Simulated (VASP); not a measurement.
```
MoS2
1.0
    3.18352     0.00000     0.00000
   -1.59176     2.75701     0.00000
    0.00000     0.00000    22.21488
Mo S
2 4
Direct
  0.66667   0.33333   0.15144
  0.33333   0.66667   0.84856
  0.33333   0.66667   0.22175
  0.66667   0.33333   0.77825
  0.66667   0.33333   0.91884
  0.33333   0.66667   0.08116
```

Computed with PBE GGA, VASP's PBE PAW potentials (set 64) (plane waves; VASP). Run with 400 eV cut-off, Gaussian smearing of 0.050 eV, potentials Mo_sv S.

The cell holds a wide vacuum, so values per volume refer to the whole cell.

**Question.** What does the run give for the band gap (along the path) with the smallest direct gap where there is one?

**Answer.** 
```yaml
band gap (along the path): 1.43 eV
smallest direct gap (along the path): 1.67 eV
```

The absolute energy has meaning only against runs of the same code, potentials and settings.

The cell is a sheet with vacuum, built from a database entry that may be metastable or hypothetical.
